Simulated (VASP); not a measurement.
Calculation: LDA (Ceperley-Alder, Perdew-Zunger), VASP's LDA PAW potentials (set 64) (plane waves; VASP).

The input files of a VASP run:

### KPOINTS
```
Automatic mesh
0
Gamma
2 2 2
0 0 0
```

QPOINTS:
```
k-points along high-symmetry lines
13
Line-mode
Cartesian
  0.000000   0.000000   0.000000 ! GAMMA
  0.000000   0.183231   0.000000 ! X

  0.000000   0.183231   0.000000 ! X
  0.045808   0.183231   0.045808 ! U

  0.137423   0.137423   0.000000 ! K
  0.000000   0.000000   0.000000 ! GAMMA

  0.000000   0.000000   0.000000 ! GAMMA
  0.091615   0.091615   0.091615 ! L

  0.091615   0.091615   0.091615 ! L
  0.091615   0.183231   0.000000 ! W

  0.091615   0.183231   0.000000 ! W
  0.000000   0.183231   0.000000 ! X
```

### INCAR
```
# general
SYSTEM           = NaCl
PREC             = Accurate
ENCUT            = 400   # plane-wave cut-off (eV)
LREAL            = .FALSE.   # projection in real space or not
LASPH            = .TRUE.   # aspherical one-centre terms

# electronic loop
EDIFF            = 1E-7
NELM             = 100   # most electronic steps
ALGO             = Normal   # blocked Davidson

# smearing
ISMEAR           = 0   # Gaussian
SIGMA            = 0.05   # width (eV)

# ions
IBRION           = 6
NSW              = 1
ISIF             = 2
POTIM            = 0.015   # step
NFREE            = 2

# output
LWAVE            = .FALSE.
LCHARG           = .FALSE.

# other
LPHON_DISPERSION = .TRUE.
```

**POSCAR**
```
NaCl
1
    0.0000000000     8.1864050349     8.1864050349
    8.1864050349     0.0000000000     8.1864050349
    8.1864050349     8.1864050349     0.0000000000
Na Cl
27 27
Direct
  0.0000000000   0.0000000000   0.0000000000
  0.0000000000   0.0000000000   0.3333333333
  0.0000000000   0.0000000000   0.6666666667
  0.0000000000   0.3333333333   0.0000000000
  0.0000000000   0.3333333333   0.3333333333
  0.0000000000   0.3333333333   0.6666666667
  0.0000000000   0.6666666667   0.0000000000
  0.0000000000   0.6666666667   0.3333333333
  0.0000000000   0.6666666667   0.6666666667
  0.3333333333   0.0000000000   0.0000000000
  0.3333333333   0.0000000000   0.3333333333
  0.3333333333   0.0000000000   0.6666666667
  0.3333333333   0.3333333333   0.0000000000
  0.3333333333   0.3333333333   0.3333333333
  0.3333333333   0.3333333333   0.6666666667
  0.3333333333   0.6666666667   0.0000000000
  0.3333333333   0.6666666667   0.3333333333
  0.3333333333   0.6666666667   0.6666666667
  0.6666666667   0.0000000000   0.0000000000
  0.6666666667   0.0000000000   0.3333333333
  0.6666666667   0.0000000000   0.6666666667
  0.6666666667   0.3333333333   0.0000000000
  0.6666666667   0.3333333333   0.3333333333
  0.6666666667   0.3333333333   0.6666666667
  0.6666666667   0.6666666667   0.0000000000
  0.6666666667   0.6666666667   0.3333333333
  0.6666666667   0.6666666667   0.6666666667
  0.1666666667   0.1666666667   0.1666666667
  0.1666666667   0.1666666667   0.5000000000
  0.1666666667   0.1666666667   0.8333333333
  0.1666666667   0.5000000000   0.1666666667
  0.1666666667   0.5000000000   0.5000000000
  0.1666666667   0.5000000000   0.8333333333
  0.1666666667   0.8333333333   0.1666666667
  0.1666666667   0.8333333333   0.5000000000
  0.1666666667   0.8333333333   0.8333333333
  0.5000000000   0.1666666667   0.1666666667
  0.5000000000   0.1666666667   0.5000000000
  0.5000000000   0.1666666667   0.8333333333
  0.5000000000   0.5000000000   0.1666666667
  0.5000000000   0.5000000000   0.5000000000
  0.5000000000   0.5000000000   0.8333333333
  0.5000000000   0.8333333333   0.1666666667
  0.5000000000   0.8333333333   0.5000000000
  0.5000000000   0.8333333333   0.8333333333
  0.8333333333   0.1666666667   0.1666666667
  0.8333333333   0.1666666667   0.5000000000
  0.8333333333   0.1666666667   0.8333333333
  0.8333333333   0.5000000000   0.1666666667
  0.8333333333   0.5000000000   0.5000000000
  0.8333333333   0.5000000000   0.8333333333
  0.8333333333   0.8333333333   0.1666666667
  0.8333333333   0.8333333333   0.5000000000
  0.8333333333   0.8333333333   0.8333333333
```

POTCAR, in this order: Na_pv Cl (LDA.64 set). Program: vasp_std.

What VASP printed:

### OUTCAR
```
 ion  position               nearest neighbor table
   1  0.000  0.000  0.000-  30 2.73  34 2.73  36 2.73  46 2.73  48 2.73  52 2.73
   2  0.000  0.000  0.333-  34 2.73  46 2.73  35 2.73  28 2.73  47 2.73  53 2.73
   3  0.000  0.000  0.667-  36 2.73  48 2.73  29 2.73  47 2.73  35 2.73  54 2.73
   4  0.000  0.333  0.000-  30 2.73  46 2.73  33 2.73  28 2.73  49 2.73  51 2.73
   5  0.000  0.333  0.333-  28 2.73  47 2.73  49 2.73  29 2.73  31 2.73  50 2.73
   6  0.000  0.333  0.667-  29 2.73  30 2.73  48 2.73  51 2.73  50 2.73  32 2.73
   7  0.000  0.667  0.000-  36 2.73  52 2.73  31 2.73  49 2.73  33 2.73  54 2.73
   8  0.000  0.667  0.333-  31 2.73  34 2.73  52 2.73  53 2.73  32 2.73  50 2.73
   9  0.000  0.667  0.667-  54 2.73  35 2.73  33 2.73  51 2.73  53 2.73  32 2.73
  10  0.333  0.000  0.000-  30 2.73  34 2.73  28 2.73  39 2.73  43 2.73  45 2.73
  11  0.333  0.000  0.333-  28 2.73  35 2.73  43 2.73  37 2.73  29 2.73  44 2.73
  12  0.333  0.000  0.667-  29 2.73  30 2.73  36 2.73  45 2.73  44 2.73  38 2.73
  13  0.333  0.333  0.000-  28 2.73  33 2.73  39 2.73  37 2.73  31 2.73  42 2.73
  14  0.333  0.333  0.333-  29 2.73  31 2.73  37 2.73  32 2.73  38 2.73  40 2.73
  15  0.333  0.333  0.667-  30 2.73  32 2.73  33 2.73  38 2.73  39 2.73  41 2.73
  16  0.333  0.667  0.000-  31 2.73  34 2.73  36 2.73  45 2.73  42 2.73  40 2.73
  17  0.333  0.667  0.333-  34 2.73  32 2.73  35 2.73  40 2.73  43 2.73  41 2.73
  18  0.333  0.667  0.667-  36 2.73  35 2.73  33 2.73  42 2.73  44 2.73  41 2.73
  19  0.667  0.000  0.000-  48 2.73  52 2.73  43 2.73  37 2.73  39 2.73  54 2.73
  20  0.667  0.000  0.333-  37 2.73  46 2.73  52 2.73  53 2.73  44 2.73  38 2.73
  21  0.667  0.000  0.667-  54 2.73  47 2.73  39 2.73  38 2.73  53 2.73  45 2.73
  22  0.667  0.333  0.000-  37 2.73  46 2.73  48 2.73  51 2.73  42 2.73  40 2.73
  23  0.667  0.333  0.333-  46 2.73  40 2.73  38 2.73  47 2.73  49 2.73  41 2.73
  24  0.667  0.333  0.667-  48 2.73  42 2.73  47 2.73  39 2.73  50 2.73  41 2.73
  25  0.667  0.667  0.000-  54 2.73  49 2.73  43 2.73  40 2.73  51 2.73  45 2.73
  26  0.667  0.667  0.333-  52 2.73  44 2.73  49 2.73  50 2.73  43 2.73  41 2.73
  27  0.667  0.667  0.667-  45 2.73  51 2.73  53 2.73  50 2.73  44 2.73  42 2.73
  28  0.167  0.167  0.167-   5 2.73  11 2.73  13 2.73  10 2.73   4 2.73   2 2.73
  29  0.167  0.167  0.500-  14 2.73  12 2.73   6 2.73  11 2.73   5 2.73   3 2.73
  30  0.167  0.167  0.833-  15 2.73   6 2.73  10 2.73  12 2.73   4 2.73   1 2.73
  31  0.167  0.500  0.167-  14 2.73   8 2.73  16 2.73  13 2.73   7 2.73   5 2.73
  32  0.167  0.500  0.500-  15 2.73  17 2.73   9 2.73  14 2.73   6 2.73   8 2.73
  33  0.167  0.500  0.833-   9 2.73  13 2.73  15 2.73  18 2.73   4 2.73   7 2.73
  34  0.167  0.833  0.167-  17 2.73   8 2.73  10 2.73  16 2.73   2 2.73   1 2.73
  35  0.167  0.833  0.500-   9 2.73  11 2.73  17 2.73  18 2.73   2 2.73   3 2.73
  36  0.167  0.833  0.833-  18 2.73   7 2.73  12 2.73  16 2.73   3 2.73   1 2.73
  37  0.500  0.167  0.167-  14 2.73  20 2.73  22 2.73  19 2.73  13 2.73  11 2.73
  38  0.500  0.167  0.500-  15 2.73  23 2.73  12 2.73  20 2.73  21 2.73  14 2.73
  39  0.500  0.167  0.833-  13 2.73  15 2.73  21 2.73  24 2.73  10 2.73  19 2.73
  40  0.500  0.500  0.167-  17 2.73  23 2.73  14 2.73  22 2.73  16 2.73  25 2.73
  41  0.500  0.500  0.500-  15 2.73  17 2.73  18 2.73  23 2.73  24 2.73  26 2.73
  42  0.500  0.500  0.833-  18 2.73  24 2.73  13 2.73  22 2.73  16 2.73  27 2.73
  43  0.500  0.833  0.167-  11 2.73  17 2.73  25 2.73  26 2.73  10 2.73  19 2.73
  44  0.500  0.833  0.500-  18 2.73  26 2.73  11 2.73  20 2.73  12 2.73  27 2.73
  45  0.500  0.833  0.833-  27 2.73  16 2.73  12 2.73  21 2.73  25 2.73  10 2.73
  46  0.833  0.167  0.167-  23 2.73   4 2.73  20 2.73  22 2.73   2 2.73   1 2.73
  47  0.833  0.167  0.500-   5 2.73  21 2.73  23 2.73  24 2.73   2 2.73   3 2.73
  48  0.833  0.167  0.833-  24 2.73   6 2.73  19 2.73  22 2.73   3 2.73   1 2.73
  49  0.833  0.500  0.167-   5 2.73  23 2.73  25 2.73  26 2.73   7 2.73   4 2.73
  50  0.833  0.500  0.500-  24 2.73  26 2.73   8 2.73   5 2.73   6 2.73  27 2.73
  51  0.833  0.500  0.833-  27 2.73  22 2.73   6 2.73   4 2.73  25 2.73   9 2.73
  52  0.833  0.833  0.167-  26 2.73   8 2.73  19 2.73  20 2.73   7 2.73   1 2.73
  53  0.833  0.833  0.500-  27 2.73  20 2.73   8 2.73   2 2.73  21 2.73   9 2.73
  54  0.833  0.833  0.833-   9 2.73  21 2.73  25 2.73  19 2.73   7 2.73   3 2.73
  LATTYP: Found a face centered cubic cell.
 ALAT       =    16.3728100698
 Subroutine PRICEL returns following result:
  LATTYP: Found a face centered cubic cell.
 ALAT       =     5.4576033561
 Subroutine GETGRP returns: Found 48 space group operations
The static configuration has the point symmetry O_h .
The dynamic configuration has the point symmetry O_h .
 Subroutine INISYM returns: Found 48 space group operations
 Subroutine IBZKPT returns following result:
 Found      3 irreducible k-points:

 Following reciprocal coordinates:
            Coordinates               Weight
  0.000000  0.000000  0.000000      1.000000
  0.500000  0.000000  0.000000      4.000000
  0.500000  0.500000  0.000000      3.000000
 Subroutine IBZKPT_HF returns following result:
   k-points           NKPTS =      3   k-points in BZ     NKDIM =      3   number of bands    NBANDS=    226
   number of dos      NEDOS =    301   number of ions     NIONS =     54
...
```

File OSZICAR:
```
       N       E                     dE             d eps       ncg     rms          rms(c)
DAV:   1     0.420003588349E+04    0.42000E+04   -0.15529E+05  1380   0.150E+03
DAV:   2     0.474836083671E+03   -0.37252E+04   -0.35857E+04  1476   0.431E+02
DAV:   3    -0.163872125737E+03   -0.63871E+03   -0.63172E+03  1536   0.186E+02
DAV:   4    -0.202982285173E+03   -0.39110E+02   -0.38866E+02  1560   0.442E+01
DAV:   5    -0.204452061075E+03   -0.14698E+01   -0.14673E+01  1704   0.904E+00    0.108E+01
DAV:   6    -0.200078513560E+03    0.43735E+01   -0.89407E+00  1632   0.546E+00    0.803E+00
DAV:   7    -0.199529686060E+03    0.54883E+00   -0.20145E+00  1880   0.246E+00    0.505E+00
DAV:   8    -0.199489586672E+03    0.40099E-01   -0.13905E-01  1616   0.106E+00    0.114E+00
DAV:   9    -0.199484904379E+03    0.46823E-02   -0.18905E-02  1664   0.289E-01    0.251E-01
DAV:  10    -0.199485298048E+03   -0.39367E-03   -0.22930E-03  1768   0.133E-01    0.356E-02
DAV:  11    -0.199485259021E+03    0.39026E-04   -0.24967E-04  1760   0.545E-02    0.999E-03
DAV:  12    -0.199485257651E+03    0.13703E-05   -0.12532E-05  1808   0.138E-02    0.327E-03
DAV:  13    -0.199485257560E+03    0.90640E-07   -0.10159E-06  1656   0.253E-03    0.129E-03
DAV:  14    -0.199485257575E+03   -0.14170E-07   -0.52065E-08   944   0.855E-04
   1 F= -.19948526E+03 E0= -.19948526E+03  d E =-.386297E-17
 Found     2 degrees of freedom:
       N       E                     dE             d eps       ncg     rms          rms(c)
DAV:   1    -0.199483722091E+03    0.15355E-02   -0.86866E-01  1940   0.113E+00    0.485E-02
DAV:   2    -0.199484938363E+03   -0.12163E-02   -0.12463E-02  2024   0.216E-01    0.155E-02
DAV:   3    -0.199484970209E+03   -0.31847E-04   -0.40340E-04  2424   0.488E-02    0.112E-02
DAV:   4    -0.199484971362E+03   -0.11524E-05   -0.38016E-05  2224   0.148E-02    0.683E-03
DAV:   5    -0.199484969673E+03    0.16888E-05   -0.22971E-06  2368   0.167E-02    0.220E-03
DAV:   6    -0.199484969498E+03    0.17517E-06   -0.26828E-06  2672   0.756E-03    0.193E-03
DAV:   7    -0.199484969546E+03   -0.48247E-07   -0.14627E-06  2128   0.340E-03    0.179E-03
DAV:   8    -0.199484969531E+03    0.15447E-07   -0.73165E-08  1176   0.154E-03
   2 F= -.19948497E+03 E0= -.19948497E+03  d E =-.332220E-17
       N       E                     dE             d eps       ncg     rms          rms(c)
DAV:   1    -0.199479767791E+03    0.52018E-02   -0.32696E+00  1940   0.277E+00    0.101E-01
DAV:   2    -0.199484940484E+03   -0.51727E-02   -0.53828E-02  2304   0.511E-01    0.449E-02
DAV:   3    -0.199484985478E+03   -0.44993E-04   -0.12818E-03  2512   0.103E-01    0.241E-02
DAV:   4    -0.199484975559E+03    0.99182E-05   -0.73697E-05  2576   0.361E-02    0.126E-02
DAV:   5    -0.199484969029E+03    0.65305E-05   -0.13992E-05  2560   0.318E-02    0.453E-03
DAV:   6    -0.199484968607E+03    0.42174E-06   -0.18203E-05  2808   0.232E-02    0.342E-03
DAV:   7    -0.199484969700E+03   -0.10924E-05   -0.13286E-05  2056   0.141E-02    0.465E-03
DAV:   8    -0.199484969800E+03   -0.10040E-06   -0.51963E-07  1912   0.281E-03    0.491E-03
DAV:   9    -0.199484969819E+03   -0.19096E-07   -0.42882E-08  1112   0.899E-04
   3 F= -.19948497E+03 E0= -.19948497E+03  d E =-.339438E-17
       N       E                     dE             d eps       ncg     rms          rms(c)
DAV:   1    -0.199482121538E+03    0.28483E-02   -0.12978E+00  1876   0.197E+00    0.262E-01
DAV:   2    -0.199485011161E+03   -0.28896E-02   -0.30657E-02  2168   0.403E-01    0.108E-01
DAV:   3    -0.199484977144E+03    0.34017E-04   -0.69159E-04  2120   0.704E-02    0.802E-02
DAV:   4    -0.199484918221E+03    0.58923E-04   -0.28975E-04  2240   0.455E-02    0.338E-02
DAV:   5    -0.199484923667E+03   -0.54463E-05   -0.64409E-05  2040   0.198E-02    0.134E-02
DAV:   6    -0.199484921943E+03    0.17245E-05   -0.35696E-06  2048   0.140E-02    0.765E-03
DAV:   7    -0.199484920271E+03    0.16718E-05   -0.18904E-06  2168   0.148E-02    0.351E-03
DAV:   8    -0.199484919769E+03    0.50209E-06   -0.23637E-06  2432   0.720E-03    0.169E-03
DAV:   9    -0.199484919747E+03    0.21548E-07   -0.12617E-06  2152   0.315E-03    0.219E-03
DAV:  10    -0.199484919726E+03    0.21653E-07   -0.15360E-07  1112   0.176E-03
   4 F= -.19948492E+03 E0= -.19948492E+03  d E =-.291578E-17
       N       E                     dE             d eps       ncg     rms          rms(c)
DAV:   1    -0.199479953611E+03    0.49661E-02   -0.16194E+00  1912   0.140E+00    0.469E-01
DAV:   2    -0.199485315277E+03   -0.53617E-02   -0.58106E-02  2280   0.407E-01    0.195E-01
DAV:   3    -0.199485085971E+03    0.22931E-03   -0.74162E-04  2448   0.666E-02    0.140E-01
DAV:   4    -0.199484910960E+03    0.17501E-03   -0.11027E-03  2376   0.911E-02    0.557E-02
DAV:   5    -0.199484929245E+03   -0.18286E-04   -0.23559E-04  2016   0.316E-02    0.268E-02
DAV:   6    -0.199484927195E+03    0.20499E-05   -0.48363E-06  2328   0.995E-03    0.250E-02
DAV:   7    -0.199484923059E+03    0.41362E-05   -0.87697E-05  2296   0.375E-02    0.431E-02
DAV:   8    -0.199484918840E+03    0.42186E-05   -0.16462E-05  2192   0.969E-03    0.399E-02
DAV:   9    -0.199484918200E+03    0.64066E-06   -0.64431E-06  2032   0.581E-03    0.301E-02
DAV:  10    -0.199484918557E+03   -0.35677E-06   -0.62032E-07  1752   0.217E-03    0.291E-02
DAV:  11    -0.199484918150E+03    0.40652E-06   -0.76717E-08  1224   0.141E-03    0.241E-02
DAV:  12    -0.199484916603E+03    0.15470E-05   -0.44957E-06  1936   0.565E-03    0.417E-03
DAV:  13    -0.199484916776E+03   -0.17291E-06   -0.17443E-06  1672   0.267E-03    0.170E-03
DAV:  14    -0.199484916790E+03   -0.13802E-07   -0.47137E-08  1096   0.757E-04
   5 F= -.19948492E+03 E0= -.19948492E+03  d E =-.268798E-17
```

### OUTCAR
```
------------------------ aborting loop because EDIFF is reached ----------------------------------------
  FORCE on cell =-STRESS in cart. coord.  units (eV):
  Direction    XX          YY          ZZ          XY          YZ          ZX
  --------------------------------------------------------------------------------------
  Total       -0.4527779     -0.4560060     -0.4560060      0.0000000     -0.0000000      0.0000000
  in kB       -0.6611288     -0.6658424     -0.6658424      0.0000000     -0.0000000      0.0000000
  external PRESSURE =      -0.6642712 kB  Pullay stress =       0.0000000 kB
  volume of cell :     1097.26
      direct lattice vectors                 reciprocal lattice vectors
     0.000000000  8.186405035  8.186405035    -0.061076870  0.061076870  0.061076870
     8.186405035  0.000000000  8.186405035     0.061076870 -0.061076870  0.061076870
     8.186405035  8.186405035  0.000000000     0.061076870  0.061076870 -0.061076870
 POSITION                                       TOTAL-FORCE (eV/Angst)
 -----------------------------------------------------------------------------------
      0.00000      0.00000      0.00000         0.000109      0.000607      0.000607
      2.72880      2.72880      0.00000        -0.002250      0.000000     -0.000048
      5.45760      5.45760      0.00000         0.000278      0.000768     -0.000768
      2.72880      0.00000      2.72880        -0.002250     -0.000048     -0.000000
      5.45760      2.72880      2.72880        -0.012004      0.000000     -0.000000
      8.18641      5.45760      2.72880         0.000601      0.000858     -0.000000
      5.45760      0.00000      5.45760         0.000278     -0.000768      0.000768
      8.18641      2.72880      5.45760         0.000601      0.000000      0.000858
     10.91521      5.45760      5.45760        -0.000149      0.000032      0.000032
      0.00000      2.72880      2.72880        -0.013455      0.000000     -0.000000
      2.72880      5.45760      2.72880        -0.002250      0.000048     -0.000000
      5.45760      8.18641      2.72880         0.000676      0.000788     -0.000000
      2.72880      2.72880      5.45760        -0.002250      0.000000      0.000048
      5.45760      5.45760      5.45760         0.000278      0.000768      0.000768
      8.18641      8.18641      5.45760         0.000109      0.000607     -0.000607
      5.45760      2.72880      8.18641         0.000676      0.000000      0.000788
      8.18641      5.45760      8.18641         0.000109     -0.000607      0.000607
     10.91521      8.18641      8.18641        -0.000149     -0.000032     -0.000032
      0.00000      5.45760      5.45760         0.000109     -0.000607     -0.000607
      2.72880      8.18641      5.45760        -0.000149     -0.000032      0.000032
      5.45760     10.91521      5.45760         0.000676      0.000000     -0.000788
      2.72880      5.45760      8.18641        -0.000149      0.000032     -0.000032
      5.45760      8.18641      8.18641         0.000278     -0.000768     -0.000768
      8.18641     10.91521      8.18641         0.000601      0.000000     -0.000858
      5.45760      5.45760     10.91521         0.000676     -0.000788     -0.000000
      8.18641      8.18641     10.91521         0.000601     -0.000858     -0.000000
     10.91521     10.91521     10.91521         0.000348      0.000000     -0.000000
      2.71380      2.72880      2.72880         0.045206      0.000000     -0.000000
      5.45760      5.45760      2.72880        -0.002241     -0.003324     -0.000000
      8.18641      8.18641      2.72880        -0.002203     -0.003307     -0.000000
      5.45760      2.72880      5.45760        -0.002241      0.000000     -0.003324
      8.18641      5.45760      5.45760        -0.000249     -0.000291     -0.000291
     10.91521      8.18641      5.45760         0.001047      0.000036     -0.000036
      8.18641      2.72880      8.18641        -0.002203      0.000000     -0.003307
     10.91521      5.45760      8.18641         0.001047     -0.000036      0.000036
     13.64401      8.18641      8.18641        -0.000384     -0.000163     -0.000163
      2.72880      5.45760      5.45760         0.001047     -0.000036     -0.000036
      5.45760      8.18641      5.45760        -0.000384     -0.000163      0.000163
      8.18641     10.91521      5.45760        -0.002203      0.000000      0.003307
      5.45760      5.45760      8.18641        -0.000384      0.000163     -0.000163
      8.18641      8.18641      8.18641        -0.000249      0.000291      0.000291
     10.91521     10.91521      8.18641         0.000190      0.000000      0.000058
      8.18641      5.45760     10.91521        -0.002203      0.003307     -0.000000
     10.91521      8.18641     10.91521         0.000190      0.000058     -0.000000
     13.64401     10.91521     10.91521        -0.000963      0.000000     -0.000000
      2.72880      8.18641      8.18641         0.001047      0.000036      0.000036
      5.45760     10.91521      8.18641        -0.002241      0.000000      0.003324
      8.18641     13.64401      8.18641        -0.000249     -0.000291      0.000291
      5.45760      8.18641     10.91521        -0.002241      0.003324     -0.000000
      8.18641     10.91521     10.91521        -0.000837      0.000000     -0.000000
     10.91521     13.64401     10.91521         0.000190     -0.000058     -0.000000
      8.18641      8.18641     13.64401        -0.000249      0.000291     -0.000291
     10.91521     10.91521     13.64401         0.000190      0.000000     -0.000058
     13.64401     13.64401     13.64401        -0.000384      0.000163      0.000163
 -----------------------------------------------------------------------------------
    total drift:                               -0.000161      0.000009      0.000006
  FREE ENERGIE OF THE ION-ELECTRON SYSTEM (eV)
  ---------------------------------------------------
  free  energy   TOTEN  =      -199.4849167897 eV

  energy  without entropy=     -199.4849167897  energy(sigma->0) =     -199.48491679
```
(Selected blocks of OUTCAR.)

The cell is a supercell, built from NaCl (rock salt).
